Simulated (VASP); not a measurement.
OSZICAR of a VASP run on ZnS (wurtzite):

File OSZICAR:
```
       N       E                     dE             d eps       ncg     rms          rms(c)
DAV:   1     0.226075901034E+03    0.22608E+03   -0.16887E+04  1056   0.187E+03
DAV:   2     0.615567456715E+01   -0.21992E+03   -0.21461E+03  1122   0.358E+02
DAV:   3    -0.140787907316E+02   -0.20234E+02   -0.20150E+02  1272   0.113E+02
DAV:   4    -0.145147895971E+02   -0.43600E+00   -0.43566E+00  1226   0.172E+01
DAV:   5    -0.145229783910E+02   -0.81888E-02   -0.81881E-02  1298   0.232E+00    0.970E+00
DAV:   6    -0.136413570795E+02    0.88162E+00   -0.20431E+00  1670   0.434E+01    0.758E+00
DAV:   7    -0.136743908112E+02   -0.33034E-01   -0.19604E+00  1206   0.814E+00    0.330E+00
DAV:   8    -0.136569248177E+02    0.17466E-01   -0.13273E-01  1386   0.512E+00    0.109E+00
DAV:   9    -0.136574662046E+02   -0.54139E-03   -0.20290E-02  1404   0.320E+00    0.272E-01
DAV:  10    -0.136577351471E+02   -0.26894E-03   -0.24532E-03  1182   0.749E-01    0.173E-01
DAV:  11    -0.136578829380E+02   -0.14779E-03   -0.19492E-04  1372   0.336E-01    0.794E-02
DAV:  12    -0.136579940689E+02   -0.11113E-03   -0.22317E-04  1128   0.137E-01    0.440E-02
DAV:  13    -0.136579911287E+02    0.29402E-05   -0.61383E-06  1392   0.497E-02    0.195E-02
DAV:  14    -0.136579916873E+02   -0.55859E-06   -0.44542E-06  1262   0.440E-02    0.951E-03
DAV:  15    -0.136579919051E+02   -0.21781E-06   -0.15783E-06  1302   0.144E-02    0.287E-03
DAV:  16    -0.136579919694E+02   -0.64242E-07   -0.19222E-07   880   0.114E-02
   1 F= -.13657992E+02 E0= -.13657992E+02  d E =-.127903E-15
```

Task: Which electronic solver shows in the log?

Result: It is blocked Davidson (ALGO = Normal, or the opening steps of other solvers). The INCAR had ALGO = Normal.

Task: Can the final energy be trusted as converged?

Result: The calculation finished and met its thresholds. It stopped with EDIFF = 1E-7, NELM = 100 (PBE GGA, plane waves, VASP's PBE PAW potentials (set 64)).

The compound is ZnS in the wurtzite structure, the high-temperature form. This cell was strained or had an atom moved on purpose.
